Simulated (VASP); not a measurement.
Data:

```
CELL_PARAMETERS angstrom
      1.53510    -2.65887     0.00000
      1.53510     2.65887     0.00000
      0.00000     0.00000     3.32520
ATOMIC_POSITIONS crystal
  Al 0.00000 0.00000 0.00000
  B  0.33333 0.66667 0.50000
  B  0.66667 0.33333 0.50000
```

Level of theory: PBE GGA, VASP's PBE PAW potentials (set 64) (plane waves; VASP). Run with 520 eV cut-off, 9×9×7 Γ-centred mesh, first-order Methfessel-Paxton smearing of 0.10 eV, potentials Al B.

Task: Give the stress tensor in GPa (positive for a compressed cell).

Result: 
```
-11.29    0.00    0.00
  0.00  -11.29    0.00
  0.00    0.00   -5.75
```
The pressure is its mean diagonal, -9.45 GPa.

The compound is AlB2 in the AlB2 type structure. The cell was not relaxed at this level. The electron count is odd and the run is not spin-polarised, which forces a metal.
